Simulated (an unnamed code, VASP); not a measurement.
**VRe3F: VASP beside the unnamed code**

```
CELL_PARAMETERS angstrom
4.14756 0.00000 0.00000
0.00000 4.14756 0.00000
0.00000 0.00000 4.14756
ATOMIC_POSITIONS crystal
V 0.50000 0.50000 0.50000
Re 0.00000 0.50000 0.00000
Re 0.50000 0.00000 0.00000
Re 0.00000 0.00000 0.50000
F 0.00000 0.00000 0.00000
```

The cell was built by a generator and needn't be a form met in nature.

Alike in both runs: task single point; functional PBE; k mesh 10 × 10 × 10; occupations gaussian, width 0.1 eV; no spin polarisation.

```csv
,VASP,unnamed code
version,VASP 6.6.1,unnamed code
potentials or method,"VASP PAW PBE potentials, release 64 (V_sv, Re, F)","scalar-relativistic, plane waves, PAW"
plane-wave cutoff (eV),520,420
valence electrons in the cell,41,65
```

```tsv
	VASP	unnamed code	unnamed code less VASP
gap on the k mesh at the Fermi level (eV)	none	none	-
pressure (GPa)	1.1	0.0	-1.09
```

A gap of «none» marks a metal or a gap that the smearing closes. The functional is the same, so the differences come from potentials, cutoffs and numerics. The two sets of potentials don't hold the same shells in valence.

Caveats: an odd number of electrons without spin polarisation forces a metal; a magnetic or distorted state may lie lower; the run has no spin polarisation; semilocal functionals often make such compounds metallic where correlation or magnetic order opens a gap, which also shifts bond lengths. The runs have no spin-orbit coupling, so splittings on Re are missing.

Run times:

|  | VASP | unnamed code |
| --- | --- | --- |
| wall time | not given | 55 s |
| run on | 1 core | 1 thread |
| processor | Intel Xeon Platinum 8259CL (Skylake/Cascade Lake) | Arm Neoverse V2 |
| launch command | `mpirun -np 1 vasp_std > vasp.out` | `dft run input.yaml --threads 1 --pin off --max-ram 2048MiB --backend cpu --events-out ev --progress --plain --runs-dir out` |

Each time is that of a single run on a host shared with other jobs, which can slow it. A run may also have computed things that aren't shown. The unnamed code was a development build. These times show the scale of the cost.
